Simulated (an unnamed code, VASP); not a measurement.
## TaTeSe (2H-TaSeTe monolayer) in two plane-wave programs

One calculation is typed for both programs; each brings its own data sets. How far apart do they land? The cell is taken from a series of runs on this material, whose earlier steps may have relaxed, scaled, displaced or heated it; both programs get it as it stands.

Main program and level: unnamed code; plane waves, with VASP 6.6.1 beside it; PBE with D3(BJ).

### Step 1. The structure

The cell holds 3 atoms: 1 Te, 1 Ta and 1 Se. Its edges and angles: a = 3.548 Å, b = 3.548 Å, c = 21.508 Å, α = 90.0°, β = 90.0°, γ = 120.0°. Vacuum lies along c.

Coordinates:

```
Te Ta Se
1.0
     3.54763    0.00000    0.00000
    -1.77381    3.07234    0.00000
     0.00000    0.00000   21.50755
Te Ta Se
1 1 1
Cartesian
  0.0000 2.0482 9.0000
  3.5476 0.0000 10.9125
  0.0000 2.0482 12.5075
```

### Step 2. VASP: single point, PBE with D3(BJ)

A single point takes one fixed geometry, so differences don't come from the geometry; what else differs is listed under the comparison.

Lines of VASP's logs that name or quote its potential files are left out.

File INCAR:

```
SYSTEM = TaTeSe
PREC = Accurate
ENCUT = 400
EDIFF = 1E-06
NELM = 120
ISMEAR = -1
SIGMA = 0.02585
LREAL = .FALSE.
ALGO = Normal
GGA = PE
IVDW = 12
NBANDS = 17
LASPH = .TRUE.
LORBIT = 11
LWAVE = .FALSE.
LCHARG = .FALSE.
ISIF = 2
LDIPOL = .TRUE.
IDIPOL = 3
DIPOL = 0.5 0.5 0.503
LVHAR = .TRUE.
GGA_COMPAT = .FALSE.
NELMDL = -8
```

File POSCAR:

```
TaTeSe
1.0
    3.5476271864      0.0000000000      0.0000000000
   -1.7738135932      3.0723352666      0.0000000000
    0.0000000000      0.0000000000     21.5075469045
Te Ta Se
1 1 1
Direct
    0.3333333333      0.6666666667      0.4184577646
    1.0000000000      0.0000000000      0.5073795990
    0.3333333333      0.6666666667      0.5815422354
```

File KPOINTS:

```
Automatic mesh
0
Gamma
12 12 1
0 0 0
```

The projector-augmented-wave data sets are Te, Ta_pv and Se (PBE family, release 64).

On the command line:

```sh
$ mpirun -np 1 vasp_std
```

Numbers of over 12 decimals in the logs are rounded to 6 here.

The program printed:

```text
[banner, memory and clock lines left out]
running    1 mpi-ranks, on    1 nodes
 distrk:  each k-point on    1 cores,    1 groups
 distr:  one band on    1 cores,    1 groups

 POSCAR found type information on POSCAR TeTaSe
 POSCAR found :  3 types and       3 ions
 LDA part: xc-table for (Slater+PW92), standard interpolation
 POSCAR, INCAR and KPOINTS ok, starting setup
 FFT: planning ... GRIDC
 FFT: planning ... GRID_SOFT
 FFT: planning ... GRID
 WAVECAR not read
 entering main loop
       N       E                     dE             d eps       ncg     rms          rms(c)
DAV:   1     0.111123103457E+03    0.11112E+03   -0.90993E+03   798   0.810E+02
DAV:   2    -0.107365039846E+02   -0.12186E+03   -0.12027E+03   832   0.180E+02
DAV:   3    -0.208757684811E+02   -0.10139E+02   -0.99919E+01   962   0.515E+01
DAV:   4    -0.210842586495E+02   -0.20849E+00   -0.20806E+00  1010   0.796E+00
DAV:   5    -0.210858462972E+02   -0.15876E-02   -0.15870E-02   954   0.655E-01
DAV:   6    -0.210858839346E+02   -0.37637E-04   -0.37636E-04  1018   0.796E-02
DAV:   7    -0.210858844242E+02   -0.48968E-06   -0.48948E-06   962   0.837E-03
DAV:   8    -0.210858844325E+02   -0.82582E-08   -0.83812E-08   722   0.113E-03    0.147E+01
DAV:   9    -0.202699891005E+02    0.81590E+00   -0.41919E+00   744   0.118E+01    0.721E+00
DAV:  10    -0.201660307623E+02    0.10396E+00   -0.14368E+00   757   0.548E+00    0.246E+00
DAV:  11    -0.201144093967E+02    0.51621E-01   -0.28855E-01   799   0.292E+00    0.844E-01
DAV:  12    -0.201127018252E+02    0.17076E-02   -0.18004E-02   861   0.807E-01    0.307E-01
DAV:  13    -0.201110971018E+02    0.16047E-02   -0.39135E-03   883   0.404E-01    0.181E-01
DAV:  14    -0.201106144457E+02    0.48266E-03   -0.79962E-04   900   0.154E-01    0.615E-02
[...]
DAV:  19    -0.201109940318E+02   -0.47168E-04   -0.10571E-05   879   0.163E-02    0.536E-03
DAV:  20    -0.201110662889E+02   -0.72257E-04   -0.27546E-06   734   0.754E-03    0.310E-03
DAV:  21    -0.201110847286E+02   -0.18440E-04   -0.47603E-07   747   0.262E-03    0.220E-03
DAV:  22    -0.201110945369E+02   -0.98083E-05   -0.29184E-07   644   0.226E-03    0.460E-04
DAV:  23    -0.201110962167E+02   -0.16798E-05   -0.82292E-08   649   0.857E-04    0.234E-04
DAV:  24    -0.201110978540E+02   -0.16373E-05   -0.68033E-08   588   0.865E-04    0.390E-04
DAV:  25    -0.201110994493E+02   -0.15953E-05   -0.51037E-08   589   0.630E-04    0.189E-04
DAV:  26    -0.201110999536E+02   -0.50434E-06   -0.85267E-09   459   0.298E-04
   1 F= -.21131590E+02 E0= -.21128331E+02  d E =-.651736E-02
```

Parts of OUTCAR (step 2):

```text
ion  position               nearest neighbor table
   1  0.333  0.667  0.418-   2 2.80   2 2.80   2 2.80
   2  0.000  0.000  0.507-   3 2.60   3 2.60   3 2.60   1 2.80   1 2.80   1 2.80
   3  0.333  0.667  0.582-   2 2.60   2 2.60   2 2.60

  LATTYP: Found a hexagonal cell.
 ALAT       =     3.5476271864
 C/A-ratio  =     6.0625160916

 Subroutine GETGRP returns: Found  6 space group operations
 (whereof  6 operations were pure point group operations)

The static configuration has the point symmetry C_3v.

 Found     19 irreducible k-points:

   k-points           NKPTS =     19   k-points in BZ     NKDIM =     19   number of bands    NBANDS=     17

   dimension x,y,z NGX =    24 NGY =   24 NGZ =  140
   dimension x,y,z NGXF=    48 NGYF=   48 NGZF=  280

   ENCUT  =  400.0 eV  29.40 Ry    5.42 a.u.   5.79  5.79 35.07*2*pi/ulx,y,z

   NELECT =      23.0000    total number of electrons

 k-points in reciprocal lattice and weights: Automatic mesh
   0.00000000  0.00000000  0.00000000       0.007
   0.08333333  0.00000000  0.00000000       0.042
   0.16666667 -0.00000000  0.00000000       0.042
   0.25000000 -0.00000000  0.00000000       0.042
   0.33333333 -0.00000000  0.00000000       0.042
   0.41666667 -0.00000000  0.00000000       0.042
   0.50000000 -0.00000000  0.00000000       0.021
   0.08333333  0.08333333  0.00000000       0.042
   0.16666667  0.08333333  0.00000000       0.083
[...]
0.33333333  0.25000000  0.00000000       0.083
   0.33333333  0.33333333  0.00000000       0.014

 dipolmoment           0.000000      0.000000      0.014414 electrons x Angstroem

 average (electrostatic) potential at core
       1 -95.7025       2 -44.8732       3 -59.8666

 E-fermi :  -1.7607

 k-point     1 :       0.0000    0.0000    0.0000
  band No.  band energies     occupation
    ...
      7      -3.8296      2.00000
      8      -3.8296      2.00000
      9      -3.6360      2.00000
     10      -2.1722      2.00000
     11      -2.1722      2.00000
     12      -1.2130      0.00000
     13       1.3020      0.00000
     14       1.3020      0.00000
     15       1.7407      0.00000
     16       1.7407      0.00000
    ...

 k-point     2 :       0.0833    0.0000    0.0000
  band No.  band energies     occupation
    ...
      7      -4.1949      2.00000
      8      -3.7987      2.00000
      9      -3.5818      2.00000
     10      -2.3703      2.00000
     11      -2.2869      2.00000
     12      -1.2627      0.00000
     13       1.1039      0.00000
     14       1.3034      0.00000
     15       1.3703      0.00000
     16       1.7067      0.00000
    ...

 k-point     3 :       0.1667   -0.0000    0.0000
  band No.  band energies     occupation
    ...
      7      -4.8580      2.00000
      8      -3.8314      2.00000
      9      -3.7640      2.00000
     10      -2.8061      2.00000
     11      -2.4892      2.00000
     12      -1.4993      0.00008
     13       0.6582      0.00000
     14       1.1107      0.00000
     15       1.1913      0.00000
     16       1.9745      0.00000
    ...

 Edisp (eV)   -1.02049

  Total       0.03953     0.03953     0.01743    -0.00000     0.00000     0.00000
  in kB       0.27017     0.27017     0.11911    -0.00000     0.00000     0.00000
  external pressure =        0.22 kB  Pullay stress =        0.00 kB

  energy-cutoff  :      400.00
  volume of cell :      234.42
      direct lattice vectors                 reciprocal lattice vectors
     3.547627186  0.000000000  0.000000000     0.281878548  0.162742656  0.000000000
    -1.773813593  3.072335267  0.000000000     0.000000000  0.325485311  0.000000000
     0.000000000  0.000000000 21.507546904     0.000000000  0.000000000  0.046495307

 POSITION                                       TOTAL-FORCE (eV/Angst)
 -----------------------------------------------------------------------------------
     -0.00000      2.04822      9.00000        -0.000000      0.000000     -0.005704
      0.00000      0.00000     10.91249         0.000000      0.000000     -0.016159
     -0.00000      2.04822     12.50755         0.000000     -0.000000      0.021863
 -----------------------------------------------------------------------------------
    total drift:                                0.000000     -0.000000     -0.000744

  FREE ENERGIE OF THE ION-ELECTRON SYSTEM (eV)
  ---------------------------------------------------
  free  energy   TOTEN  =       -21.1315900559 eV

  energy  without entropy=      -21.1250726973  energy(sigma->0) =      -21.12833138

 vacuum level on the upper side and lower side of the slab         3.347         3.108

 total charge
# of ion       s       p       d       tot
------------------------------------------
    1        1.382   2.017   0.055   3.454
    2        0.283   6.158   2.309   8.750
    3        1.465   2.377   0.051   3.893
--------------------------------------------------
tot          3.129  10.553   2.415  16.097

[... 3 further parts left out ...]
```

### Step 3. The unnamed code: single point, PBE with D3(BJ)

The unnamed code runs on its PAW soft_1 files.

The same cell, functional, mesh and smearing now go to the unnamed code, which takes its cutoff from its data sets.

File input.yaml:

```yaml
crystal:
  lattice:
    - [3.5476271864, 0.0, 0.0]
    - [-1.7738135932, 3.0723352666, 0.0]
    - [0.0, 0.0, 21.5075469045]
  atoms:
    - { symbol: Te, position: [0.3333333333, 0.6666666667, 0.4184577646] }
    - { symbol: Ta, position: [0.0, 0.0, 0.507379599] }
    - { symbol: Se, position: [0.3333333333, 0.6666666667, 0.5815422354] }
kpoints:
  mp_grid: { grid: [12, 12, 1] }
  band_path:
    path: [[0, 0, 0], [0.5, 0, 0], [0.33333333, 0.33333333, 0], [0, 0, 0]]
    npoints: 16
hamiltonian:
  xc: pbe
  dispersion: d3bj
  pseudopotentials: { kind: paw, paw: { folder: soft_1 } }
scf:
  occupations: { method: fermi_dirac, width: 0.02585 }
  convergence: { dr2_threshold: 1.0e-10 }
efield:
  axis: 3
  dipole_correction: true
  ramp_position: 0.97
  ramp_width: 0.06
  amplitude: 0
output:
  dos: { projected: true, e_range: [-6, 5] }
  write_potential: true
  write_density: true
  volumetric_format: npy
  elf: true
```

On the command line:

```sh
$ dft run input.yaml --threads 2 --pin off --max-ram 3072MiB --backend cpu --events-out ev --progress --plain --runs-dir out
```

The program printed:

```text
Engine: dft, aarch64-unknown-linux-gnu
Pseudopotentials: kind: paw
Pseudopotential: Te, paw, valence charge 16, recommended cutoff 420 eV (normal), soft_1/Te.paw
Pseudopotential: Ta, paw, valence charge 13, recommended cutoff 420 eV (normal), soft_1/Ta.paw
Pseudopotential: Se, paw, valence charge 16, recommended cutoff 420 eV (normal), soft_1/Se.paw
Functional definition: PBE
  parameter kappa = 0.804
  parameter beta = 0.066725
  exchange = pbe_x(kappa = kappa, mu = beta*pi^2/3)
  correlation = pbe_c(beta = beta)
Crystal: 3 atoms, lattice volume = 234.422 Å³
Basis set: ecut = 420 eV, 4529 PW (Γ)
Bands: 27, of which v1, the nominal top of the filled ones, is band 23 counted from 1 (22 counted from 0)
Symmetry: 6 space group operations
Space group: P3m1 (ITA 156), of the structure as read, at distance tolerance 6.2e-5 Å
k-points: 19 of 144 (time reversal used)
Non-local potential: Te, projectors of the file, l = 0: 2, l = 1: 2, l = 2: 2, l = 3: 1
Non-local potential: Ta, projectors of the file, l = 0: 3, l = 1: 2, l = 2: 2, l = 3: 1
Non-local potential: Se, projectors of the file, l = 0: 2, l = 1: 2, l = 2: 3, l = 3: 1
PAW form: soft (Blöchl's): semilocal exchange-correlation on the pseudo side does not see the compensation charge
PAW one-centre angular grid: Te, 590 points (default); XC on 64 Gauss nodes
PAW one-centre angular grid: Ta, 590 points (default); XC on 64 Gauss nodes
PAW one-centre angular grid: Se, 590 points (default); XC on 64 Gauss nodes
Initial density: superposition of atomic densities (neutral atoms: chi_scale 0, normalization atom)
Initial wavefunctions: pseudopotential atomic-orbital guess
Functional: x = pbe(κ = 0.804, μ = 0.219515), c = pbe(β = 0.066725)
iter 1 solved again at ethr=2.73e-3 eV; its pass at ethr=3.10e-3 eV (dr2=1.23e0 eV) is discarded
SCF iter   1: F=—  HF=-22385.358236 eV  |F-HF|=—  |Δ(HF+E_count)|=         —  Δρ=1.76e-2  dr2=1.25e0  ethr=2.73e-3  p=-0.000 e·Å  D=-1.83e-7 V/Å  ΔV_dip=0.00 eV  dr2_dipole=5.65e-2  V_vac-E_F(+/−)=6.13/6.13 eV  ⟨swp⟩=1.0  Hψ=3405  notcnv=0
efield: sawtooth ramp at fractional position 0.9700 (set: `efield.ramp_position`, or a place that a band, a saddle search or an elastic batch's reference lends), width 0.0600; the density the first Hamiltonian is built on has a dipole p = -0.000 e·Å; the dipole correction subtracts the counter field D = -1.83e-7 V/Å, which shifts the + side's vacuum level by +0.00 eV against the − side's; the planar-averaged density in the ramp window peaks in size at 4.4e-6 e/Å³
preconditioner: auto → LDOS  [insulator: Δε(μ)=0.078 eV  Ē_g=7.942 eV  σ=0.026 eV  W_gap=0.57  n_scr=32 (ndim 8)  ℏωp=10.0 eV  f_vac=0.658  D(μ)=2.57/eV (n_scr^D=8)  ε∞_Penn≈2.6  β→1.0]
SCF iter   2: F=—  HF=-22385.237879 eV  |F-HF|=—  |Δ(HF+E_count)|=   1.20e-1  Δρ=1.05e-2  dr2=1.15e0  ethr=2.73e-3  p=-0.061 e·Å  D=-4.70e-2 V/Å  ΔV_dip=1.01 eV  dr2_dipole=6.99e-2  V_vac-E_F(+/−)=4.68/3.67 eV  ⟨swp⟩=5.2  Hψ=1280  notcnv=0  defer=1
SCF iter   3: F=—  HF=-22385.066690 eV  |F-HF|=—  |Δ(HF+E_count)|=   1.71e-1  Δρ=3.92e-3  dr2=5.24e-2  ethr=2.55e-3  p=-0.005 e·Å  D=-3.64e-3 V/Å  ΔV_dip=0.08 eV  dr2_dipole=5.08e-3  V_vac-E_F(+/−)=5.12/5.04 eV  ⟨swp⟩=3.0  Hψ=1027  notcnv=0
SCF iter   4: F=—  HF=-22385.062529 eV  |F-HF|=—  |Δ(HF+E_count)|=   4.16e-3  Δρ=1.45e-3  dr2=1.03e-2  ethr=1.16e-4  p=-0.020 e·Å  D=-1.51e-2 V/Å  ΔV_dip=0.33 eV  dr2_dipole=5.27e-4  V_vac-E_F(+/−)=5.10/4.78 eV  ⟨swp⟩=3.0  Hψ=917  notcnv=0
SCF iter   5: F=—  HF=-22385.061337 eV  |F-HF|=—  |Δ(HF+E_count)|=   1.19e-3  Δρ=4.78e-4  dr2=1.05e-3  ethr=2.29e-5  p=-0.014 e·Å  D=-1.05e-2 V/Å  ΔV_dip=0.23 eV  dr2_dipole=1.97e-5  V_vac-E_F(+/−)=5.08/4.85 eV  ⟨swp⟩=2.4  Hψ=859  notcnv=0
SCF iter   6: F=—  HF=-22385.061270 eV  |F-HF|=—  |Δ(HF+E_count)|=   6.62e-5  Δρ=1.08e-4  dr2=4.13e-5  ethr=2.33e-6  p=-0.015 e·Å  D=-1.14e-2 V/Å  ΔV_dip=0.25 eV  dr2_dipole=2.62e-7  V_vac-E_F(+/−)=5.10/4.85 eV  ⟨swp⟩=2.0  Hψ=679  notcnv=0
SCF iter   7: F=—  HF=-22385.061285 eV  |F-HF|=—  |Δ(HF+E_count)|=   1.43e-5  Δρ=3.48e-5  dr2=3.83e-6  ethr=9.19e-8  p=-0.015 e·Å  D=-1.13e-2 V/Å  ΔV_dip=0.24 eV  dr2_dipole=5.10e-7  V_vac-E_F(+/−)=5.10/4.86 eV  ⟨swp⟩=2.9  Hψ=1015  notcnv=0
SCF iter   8: F=—  HF=-22385.061346 eV  |F-HF|=—  |Δ(HF+E_count)|=   6.09e-5  Δρ=1.16e-5  dr2=4.95e-7  ethr=8.50e-9  p=-0.015 e·Å  D=-1.14e-2 V/Å  ΔV_dip=0.25 eV  dr2_dipole=7.65e-8  V_vac-E_F(+/−)=5.10/4.86 eV  ⟨swp⟩=2.0  Hψ=920  notcnv=0
SCF iter   9: F=—  HF=-22385.061346 eV  |F-HF|=—  |Δ(HF+E_count)|=   4.60e-7  Δρ=4.19e-6  dr2=3.73e-8  ethr=1.10e-9  p=-0.015 e·Å  D=-1.14e-2 V/Å  ΔV_dip=0.25 eV  dr2_dipole=9.71e-10  V_vac-E_F(+/−)=5.10/4.86 eV  ⟨swp⟩=2.0  Hψ=916  notcnv=0
SCF iter  10: F=—  HF=-22385.061346 eV  |F-HF|=—  |Δ(HF+E_count)|=   8.21e-8  Δρ=1.06e-6  dr2=2.41e-9  ethr=8.28e-11  p=-0.015 e·Å  D=-1.14e-2 V/Å  ΔV_dip=0.25 eV  dr2_dipole=2.01e-11  V_vac-E_F(+/−)=5.10/4.86 eV  ⟨swp⟩=2.0  Hψ=922  notcnv=0
SCF iter  11: F=—  HF=-22385.061346 eV  |F-HF|=—  |Δ(HF+E_count)|=   5.22e-9  Δρ=3.19e-7  dr2=2.18e-10  ethr=5.35e-12  p=-0.015 e·Å  D=-1.14e-2 V/Å  ΔV_dip=0.25 eV  dr2_dipole=1.08e-11  V_vac-E_F(+/−)=5.10/4.86 eV  ⟨swp⟩=2.4  Hψ=952  notcnv=0
SCF iter  12: F=-22385.061346 eV  HF=-22385.061346 eV  |F-HF|=6.18e-11  |Δ(HF+E_count)|=  7.46e-10  Δρ=9.54e-8  dr2=3.85e-11  ethr=1.00e-12  p=-0.015 e·Å  D=-1.14e-2 V/Å  ΔV_dip=0.25 eV  dr2_dipole=7.72e-14  V_vac-E_F(+/−)=5.10/4.86 eV  ⟨swp⟩=4.4  Hψ=1543  notcnv=0
SCF 1 converged in 12 iterations: F = -22385.061346 eV  dr2 = 3.85e-11
  greatest PAW one-centre occupation: 1.000 electrons in one spin orbital (limit 2), on the Se atom at site 2 (counted from 0), in its partial waves of l = 2
NSCF: frozen V_eff on 49 k-points
efield: sawtooth ramp at fractional position 0.9700 (kept from the solve that this one continues, or follows in the run), width 0.0600; the density the first Hamiltonian is built on has a dipole p = -0.015 e·Å; the dipole correction subtracts the counter field D = -1.14e-2 V/Å, which shifts the + side's vacuum level by +0.25 eV against the − side's; the planar-averaged density in the ramp window peaks in size at 4.4e-6 e/Å³
WARN: The output density's exchange-correlation potential varies sharply where the density is thin. Do not read a vacuum level from v_tot or v_xc, or from such a field of the output density. On a cell that repeats whose density bears no net charge and no dipole along the vacuum's axis use v_es (v_loc + v_h of the components); under efield.dipole_correction with no amplitude use v_es + v_field, which holds any externa [...]
SCF converged after 12 iterations
Free energy (F): -22385.061346 eV
Harris-Foulkes:  -22385.061346 eV  (|F-HF|=6.18e-11)
Internal energy: -22385.054835 eV  (E = F + TS)
E sigma→0 (E₀):  -22385.058091 eV
Entropy (-TS):   -0.006511 eV (-2.170 meV/atom)
Fermi energy:    0.095702 eV
Dipole field:    D = -0.011437 V/Å  (p = -0.014817 e·Å, saw-weighted, corrected)
Work function:   Φ+ = 5.1040 eV   Φ− = 4.8580 eV
Levels:          The Fermi level and band energies are counted from a zero that moves with the ramp; work functions are not
--- Per-component energies (eV) ---
  E_band       = -1258.641056
  E_kinetic    = 676.381042
  E_local      = -38482.010842  (includes V_loc(G=0)·N_el)
  E_nonlocal   = -298.798393
  E_hartree    = 18980.359419
  E_xc         = -528.637004
  E_vxc        = -425.766498  (∫ρ·V_xc dr)
  E_paw        = -15107.099060  (= ΣΔE_a)
  E_vpaw       = -689.188144  (= ΣTr[D̂ρ^β])
  E_aug_tail   = -0.000194  (compensation charges beyond the density's cutoff)
  E_efield     = 0.000085  (sawtooth field / dipole correction)
  E_vefield    = 0.023768  (∫n·V_field dr)
  E_ewald      = 12375.770726
  E_disp       = -1.020613  (pairwise vdW)
  E_smearing   = -0.006511  (= −TS)
  E_closure    = -0.000000  (closes the sum)
  Σ components = -22385.061346   (vs F -22385.061346, Δ=0.00e0)
--- Band table (eV; the first three rows and the last of 19) ---
  k-point 0: bands = [... 19 lower, -1.7887, -0.3136, -0.3136, 0.6427, 3.1559, 3.1559, 3.5884, 3.5884]
  k-point 1: bands = [... 19 lower, -1.7317, -0.5144, -0.4280, 0.5931, 2.9590, 3.1538, 3.2242, 3.5557]
  k-point 2: bands = [... 19 lower, -1.9091, -0.9571, -0.6298, 0.3567, 2.5116, 2.9686, 3.0448, 3.8274]
  k-point 18: bands = [... 19 lower, -3.1426, -2.8215, -1.5568, 0.5930, 1.9674, 3.1882, 3.8441, 5.0737]
```

Wall time 14 s (2 threads of Arm Neoverse V1, shared host); peak memory 0.52 GiB.

The column dr2 measures how far the density is from self-consistency, as an energy; F and HF (Harris–Foulkes) agree once it is small.

### Step 4. Differences

Known differences besides the potentials themselves: the data sets hold 45 valence electrons in the unnamed code (on its PAW soft_1 files) and 23 in VASP; the cutoff is 420 eV in the unnamed code and 400 eV in VASP. Total energies have different zeros and are not compared.

Compared:

```csv
quantity,unnamed code,VASP,difference
"work function, lower of the two faces (eV)",4.86,4.87,-0.01
"work function, higher of the two faces (eV)",5.10,5.11,0.00
```

Where the cell holds vacuum, a pressure given here is an average over it and none of the material.

### Step 5. Results

```yaml
difference_in_work_function_lower_of_the_two_faces_single_point_pbe_with_d3_bj: -0.011 eV
```

In words: The difference in work function, lower of the two faces is -0.011 eV (single point, PBE with D3(BJ)). The data sets hold unlike numbers of valence electrons (45 in the unnamed code and 23 in VASP), so part of the differences may come from the potentials. How closely two codes agree says nothing of how well the functional describes the real material.

[Lines on the potential files, build, host, timing and source positions are cut from VASP's logs without a mark.]

[Logs are printed without paths, hosts, clocks, repeated set-up lines and the standing remarks that a program may print on its own settings, such as how far it seeks lower states.]

[Hosts, paths, dates, database ids (printed as entryN), source tags and the programs' standing remarks are cut or masked in the printed files.]

[VASP runs that did not converge can be left out without a line of their own.]
